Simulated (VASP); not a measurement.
VASP runs on TaAs (space group I4_1md) share one base input (PBE GGA, plane waves, VASP's PBE PAW potentials (set 64)) and change the settings named in each case.

INCAR:
```
SYSTEM = TaAs
PREC = Accurate; ENCUT = 300; LREAL = F
LASPH = T
EDIFF = 1E-6; NELM = 100; ALGO = Normal
LMAXMIX = 6
ISMEAR = -1; SIGMA = 0.136
GGA = PE
ISIF = 2
LWAVE = F; LCHARG = F
```

File POSCAR:
```
TaAs
11.8849260
 -0.1467137448   0.1467137448   0.5000000000
  0.1467137448  -0.1467137448   0.5000000000
  0.1467137448   0.1467137448  -0.5000000000
Ta As
2 2
Direct
  0.4999700000   0.9999700000   0.5000000000
  0.7499700000   0.7499700000   0.0000000000
  0.0826300000   0.5826300000   0.5000000000
  0.3326300000   0.3326300000   0.0000000000
```

### KPOINTS
```
K-points
0
gamma
  8 8 8
0 0 0
```

POTCAR, in this order: Ta_pv As (PBE.64 set). Program: vasp_std.

| change | E(σ→0) (eV/atom) | pressure (GPa) | largest force (eV/Å) | −TS (eV) |
|---|---|---|---|---|
| base run | -8.7673 | -4.19 | 0.008 | -0.0565 |
| GGA removed, POTCAR Ta_pv As (LDA.64 set) | -9.6802 | -12.70 | 0.003 | -0.0581 |
| GGA_COMPAT = .FALSE., LNONCOLLINEAR = .TRUE., LSORBIT = .TRUE., MAGMOM = 0.0 0.0 0.0 0.0 0.0 0.0 0.0 0.0 0.0 0.0 0.0 0.0, program vasp_ncl | -9.1291 | -3.98 | 0.008 | -0.0541 |
| KPOINTS 1×1×1 Γ-centred mesh | -7.2414 | -0.38 | 2.713 | -0.0004 |
 Energies of different potentials or functionals have different zeros.  Unless said otherwise, spin-orbit coupling is left out, though it shifts the bands of the heavy elements here. At 300 eV the pressure can carry a Pulay error.

Left out are runs that ran out of time, are held back, or changed the cell or the kind of run, fixed moments of cells without a moment, rows past the twelfth, gaps on odd meshes, pressures of charged cells and columns that move by less than the noise.

The structure comes from a computed database's TaAs entry; how it stands against other phases isn't given here. The cell was not relaxed at this level, its lattice was scaled by up to 2.5 %.
